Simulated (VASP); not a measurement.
# Si31C32 (a cell with a defect) in VASP: notebook, part 2 of 2

VASP 6.6.1. The steps go on from the part before.

### Step 3. Single point, HSE06, collinear spin

The input, POSCAR:

```
Si31C32
1.0
    8.6579454700      0.0000000000      0.0000000000
    0.0000000000      0.0000000000     -8.6579454700
    0.0000000000      8.6579454700      0.0000000000
Si C
31 32
Direct
   -0.0000238412      0.0000725903     -0.0004007222
   -0.0019487125      0.2496288570      0.2491553006
    0.2495440676     -0.0018655171      0.2491597097
    0.2495430921      0.2496292450     -0.0023399600
   -0.0018167052     -0.0017138006      0.5013379613
   -0.0018600111      0.2493442878      0.7504093826
    0.2492482095     -0.0017612915      0.7504134522
    0.2351371237      0.2351939388      0.5141108223
   -0.0018161105      0.5018080735     -0.0021834336
   -0.0018576750      0.7508768923      0.2488774130
    0.2351372138      0.5145739004      0.2347258648
    0.2492477216      0.7508852451     -0.0022325269
    0.0002160693      0.5005036889      0.5000325986
    0.0018321590      0.7498375535      0.7493688772
    0.2564194579      0.4987839885      0.7454910744
    0.2564168695      0.7459610624      0.4983132853
    0.5017203022     -0.0017232429     -0.0021927257
    0.5144788596      0.2351944364      0.2347248654
    0.7507877693     -0.0017509215      0.2488750167
    0.7507890501      0.2493426824     -0.0022233569
    0.5004121133      0.0002996986      0.5000255710
    0.4986994686      0.2564992458      0.7454894334
    0.7497580546      0.0019172260      0.7493825598
    0.7458724328      0.2565032230      0.4983066221
    0.5004157852      0.5004980286     -0.0001744433
    0.4987041170      0.7459573244      0.2560264275
    0.7458704128      0.4987784328      0.2560329465
    0.7497555794      0.7498477669      0.0014465095
    0.5046534899      0.7499542448      0.7494794468
    0.7498541670      0.5047382358      0.7494732794
    0.7498527285      0.7499423952      0.5042680399
    0.1227561516      0.1228411666      0.3719822138
    0.1227555663      0.3724528232      0.1223650135
    0.3723514847      0.1228431328      0.1223714664
    0.1244873541      0.1245849922      0.8738149889
    0.1235501764      0.3763202816      0.6263091550
    0.3762518124      0.1236233556      0.6263219784
    0.3752636529      0.3753472917      0.8755167156
    0.1235498844      0.6267779546      0.3758514833
    0.1244861416      0.8742878536      0.1241145558
    0.3762489121      0.6267912187      0.1231483607
    0.3752624665      0.8759845390      0.3748735530
    0.1282217408      0.6244118466      0.8716348612
    0.1282190943      0.8721032269      0.6239424921
    0.3955004106      0.6125581581      0.6120858515
    0.3756950046      0.8733629053      0.8728939452
    0.6266879573      0.1236500587      0.3758624451
    0.6266896604      0.3763274673      0.1231770467
    0.8741917678      0.1245911669      0.1241204643
    0.8759065626      0.3753473331      0.3748742124
    0.6243254354      0.1283120965      0.8716421459
    0.6124704225      0.3955834862      0.6120842952
    0.8720043990      0.1283089236      0.6239459930
    0.8732577388      0.3757912989      0.8728976517
    0.6124700031      0.6125545711      0.3951184103
    0.6243273365      0.8721128794      0.1278408498
    0.8720072611      0.6244165340      0.1278389067
    0.8732572807      0.8733663965      0.3753227929
    0.5363078762      0.5364081996      0.5359428148
    0.6256785329      0.6257726416      0.8760040566
    0.6256802148      0.8764827222      0.6253004405
    0.8763898010      0.6257657217      0.6252954575
    0.8749996737      0.8750841981      0.8746184066
```

The input, INCAR.step1:

```
SYSTEM = Si31C32
PREC     = Accurate       ! precision mode
ENCUT    = 520            ! plane-wave cutoff, eV
EDIFF    = 1E-5           ! SCF threshold, eV
ISMEAR   = -1             ! smearing method
SIGMA    = 0.01           ! smearing width, eV
LREAL    = Auto         
LASPH    = .TRUE.         ! aspherical terms in the spheres
NELM     = 150            ! most SCF steps
ALGO     = Normal         ! electronic algorithm
ISIF     = 2              ! what is computed and relaxed
LWAVE    = .TRUE.         ! write WAVECAR
ISPIN    = 2              ! spin polarisation
MAGMOM   = 0 0 0 0 0 0 0 0.01 0 0 0.01 0 0 0 0 0 0 0.01 0 0 0 0 0 0 0 0 0 0 0 0 0 0.01 0.01 0.01 0 0.01 0.01 0 0.01 0 0.01 0 0 0 0 0.01 0.01 0.01 0 0 0 0 0 0.01 0 0 0 0.01 0.14 0 0 0 0 ! initial moments
LORBIT   = 11             ! projections on sites
NUPDOWN  = 1.0            ! fixed moment
NBANDS   = 167            ! bands
GGA      = PE             ! functional
NELECT   = 251.0        
LUSENCCL = .FALSE.
```

The input, INCAR.step2:

```
SYSTEM = Si31C32
PREC     = Accurate       ! precision mode
ENCUT    = 520            ! plane-wave cutoff, eV
EDIFF    = 1E-7           ! SCF threshold, eV
ISMEAR   = -1             ! smearing method
SIGMA    = 0.01           ! smearing width, eV
LREAL    = Auto         
LASPH    = .TRUE.         ! aspherical terms in the spheres
NELM     = 150            ! most SCF steps
ALGO     = Normal         ! electronic algorithm
ISIF     = 2              ! what is computed and relaxed
LWAVE    = .FALSE.        ! write WAVECAR
LCHARG   = .TRUE.         ! write CHGCAR
ISPIN    = 2              ! spin polarisation
MAGMOM   = 0 0 0 0 0 0 0 0.01 0 0 0.01 0 0 0 0 0 0 0.01 0 0 0 0 0 0 0 0 0 0 0 0 0 0.01 0.01 0.01 0 0.01 0.01 0 0.01 0 0.01 0 0 0 0 0.01 0.01 0.01 0 0 0 0 0 0.01 0 0 0 0.01 0.14 0 0 0 0 ! initial moments
LORBIT   = 11             ! projections on sites
NUPDOWN  = 1.0            ! fixed moment
GGA      = PE             ! functional
LHFCALC  = .TRUE.         ! exact exchange
HFSCREEN = 0.2079         ! screening, 1/A
PRECFOCK = Fast         
LELF     = .TRUE.         ! ELF
LVHAR    = .TRUE.       
NBANDS   = 167            ! bands
ISTART   = 1            
NELECT   = 251.0        
LUSENCCL = .FALSE.
```

The input, KPOINTS:

```
Automatic mesh
0
G
  1 1 1
  0 0 0
```

Potentials or basis: VASP PAW PBE potentials, release 64 (Si, C).

Run with:

```bash
$ cat potpaw_PBE.64/Si/POTCAR potpaw_PBE.64/C/POTCAR > POTCAR
$ cp INCAR.step1 INCAR
$ mpirun -np 1 vasp_gam > vasp.out
$ cp INCAR.step2 INCAR
$ mpirun -np 1 vasp_gam > vasp.out
```

OUTCAR:

```text
SYSTEM = Si31C32
   PREC = Accurate
   ENCUT = 520
   EDIFF = 1E-7
   ISMEAR = -1
   LREAL = Auto
   LASPH = .TRUE.
   NELM = 150
   ISIF = 2
   ISPIN = 2
   LORBIT = 11
   NUPDOWN = 1.0
   GGA = PE
   LHFCALC = .TRUE.
   HFSCREEN = 0.2079
   PRECFOCK = Fast
   ISTART = 1
   NELECT = 251.0

 ion  position               nearest neighbor table
   1  1.000  0.000  1.000-  35 1.87  40 1.87  49 1.87  63 1.87  20 3.05   7 3.05  12 3.05   6 3.05
                            19 3.05  10 3.05   2 3.06   4 3.06   3 3.06  23 3.06  28 3.06  14 3.06
   2  0.998  0.250  0.249-  50 1.87  49 1.87  33 1.87  32 1.87  20 3.05  19 3.05   1 3.06  24 3.07
                            27 3.07  13 3.07   4 3.08   3 3.08  11 3.08   8 3.08   9 3.08   5 3.08
   3  0.250  0.998  0.249-  42 1.87  40 1.87  34 1.87  32 1.87  12 3.05  10 3.05   1 3.06  16 3.07
                            26 3.07  21 3.07   2 3.08   4 3.08  18 3.08   8 3.08  17 3.08   5 3.08
   4  0.250  0.250  0.998-  38 1.87  35 1.87  34 1.87  33 1.87   7 3.05   6 3.05   1 3.06  15 3.07
                            22 3.07  25 3.07   2 3.08   3 3.08  18 3.08  11 3.08  17 3.08   9 3.08
   5  0.998  0.998  0.501-  58 1.88  32 1.89  53 1.89  44 1.89   8 2.90  23 3.04  14 3.04  31 3.04
                            19 3.06  10 3.06   6 3.06   7 3.06   2 3.08   3 3.08  24 3.13  16 3.13
   6  0.998  0.249  0.750-  53 1.87  54 1.87  35 1.87  36 1.88   8 2.90  20 3.03  23 3.04   1 3.05
[... 692 lines left out ...]
  volume of cell :      649.00
      direct lattice vectors                 reciprocal lattice vectors
     8.657945470  0.000000000  0.000000000     0.115500843 -0.000000000  0.000000000
     0.000000000  0.000000000 -8.657945470     0.000000000  0.000000000 -0.115500843
     0.000000000  8.657945470  0.000000000    -0.000000000  0.115500843  0.000000000

 POSITION                                       TOTAL-FORCE (eV/Angst)
 -----------------------------------------------------------------------------------
      8.65774      8.65448     -0.00063         0.012517      0.016309     -0.011514
      8.64107      2.15717     -2.16127         0.041259     -0.062895      0.062743
      2.16054      2.15721     -8.64179        -0.065044     -0.064229     -0.039587
      2.16053      8.63769     -2.16128        -0.066830      0.040462      0.065221
      8.64222      4.34056     -8.64311         0.096658     -0.117677     -0.094729
      8.64184      6.49700     -2.15881        -0.003241      0.061820      0.133740
[... 55 lines left out ...]
      7.58774      5.41377     -5.41785         0.064859      0.046015     -0.047662
      7.57570      7.57240     -7.57643         0.000810     -0.006858     -0.001994
 -----------------------------------------------------------------------------------
    total drift:                                0.024174     -0.001802     -0.040698

  FREE ENERGIE OF THE ION-ELECTRON SYSTEM (eV)
  ---------------------------------------------------
  free  energy   TOTEN  =      -551.3549978739 eV

  energy  without entropy=     -551.3549978739  energy(sigma->0) =     -551.35499787

 total charge

# of ion       s       p       d       tot
------------------------------------------
    1        0.709   1.000   0.000   1.709
    2        0.711   1.000   0.000   1.710
    3        0.711   1.000   0.000   1.710
    4        0.711   1.000   0.000   1.710
    5        0.707   0.978   0.000   1.686
    6        0.712   0.998   0.000   1.711
[... 55 lines left out ...]
   62        0.836   1.753   0.000   2.589
   63        0.838   1.725   0.000   2.563
--------------------------------------------------
tot         48.916  85.705   0.000 134.621

 magnetization (x)

# of ion       s       p       d       tot
------------------------------------------
    1        0.000   0.003   0.000   0.003
    2       -0.000  -0.000   0.000  -0.001
    3       -0.000  -0.000   0.000  -0.001
    4       -0.000  -0.000   0.000  -0.001
    5        0.000   0.004   0.000   0.004
    6        0.001   0.004   0.000   0.005
[... 55 lines left out ...]
   62        0.000  -0.002   0.000  -0.002
   63        0.003   0.000   0.000   0.003
--------------------------------------------------
tot          0.085   0.261   0.000   0.346
```

Wall time 15 min (1 × NVIDIA H100 80GB with 1 thread of Intel Xeon Platinum 8481C at 2.70GHz (Sapphire Rapids), shared host); peak memory 1.5 GiB.

Results:

```yaml
Free_energy: -551.3550 eV
Largest_force: 1.256 eV/Å
Net_moment: 1.00 μB per cell
Site_moments: Si +0.00, -0.00, +0.01 (each value once); C +0.01, -0.00, +0.00, -0.01, +0.16 (each value once) μB
Valence_electrons_inside_the_program's_atomic_spheres: Si 1.71, 1.69, 1.70 (each value once); C 2.57, 2.58, 2.59, 2.56, 2.49, 2.36 (each value once)
```

Forces in eV/Å, atoms in the order of the input:
```
Si   0.013  0.016 -0.012
Si   0.041 -0.063  0.063
Si  -0.065 -0.064 -0.040
Si  -0.067  0.040  0.065
Si   0.097 -0.118 -0.095
Si  -0.003  0.062  0.134
Si  -0.134  0.062  0.004
Si   0.358 -1.147 -0.362
Si   0.097  0.096  0.119
Si  -0.003 -0.134 -0.062
Si   0.358  0.363  1.147
Si  -0.135 -0.004 -0.061
Si  -0.168  0.034 -0.031
Si  -0.025 -0.021  0.023
Si  -0.002  0.059 -0.143
Si  -0.001  0.145 -0.057
Si  -0.120  0.098 -0.096
Si  -1.146  0.364 -0.362
Si   0.061 -0.133  0.005
Si   0.061 -0.004  0.135
Si   0.034  0.036  0.170
Si   0.144  0.060  0.001
Si  -0.024 -0.023  0.025
Si   0.057  0.146  0.000
Si   0.034 -0.167 -0.034
Si   0.144  0.001 -0.057
Si   0.058  0.001 -0.145
Si  -0.023 -0.026  0.023
Si   0.036 -0.139  0.139
Si  -0.139 -0.138 -0.038
Si  -0.137  0.037  0.138
C   -0.016  0.391  0.015
C   -0.008 -0.014 -0.393
C    0.393 -0.016  0.014
C   -0.002 -0.022  0.001
C    0.366 -0.275  0.119
C   -0.122 -0.276 -0.365
C    0.018 -0.029 -0.018
C    0.369 -0.119  0.275
C    0.000  0.001  0.023
C   -0.121  0.369  0.280
C    0.017  0.018  0.032
C    0.046 -0.029 -0.029
C    0.048  0.026  0.023
C   -0.137  0.179 -0.178
C    0.043 -0.035  0.030
C   -0.276 -0.121 -0.367
C   -0.280  0.365  0.120
C   -0.020 -0.001  0.005
C   -0.033  0.017 -0.017
C    0.028 -0.029 -0.047
C    0.175  0.179  0.134
C   -0.023  0.026 -0.049
C   -0.027 -0.033 -0.043
C    0.177 -0.138 -0.178
C    0.027  0.044  0.025
C   -0.026  0.045 -0.027
C   -0.032  0.039  0.033
C   -0.146 -0.153  0.148
C    0.050  0.064 -0.049
C    0.048  0.046 -0.064
C    0.065  0.046 -0.048
C    0.001 -0.007 -0.002
```

Caveat: the k points lie up to 0.73 Å⁻¹ apart; the cell carries a net charge on a neutralising background, which shifts energy and pressure; the PAW data sets were made with another functional, which shifts forces and pressure a little; the total moment is fixed, so each spin has its own Fermi level.
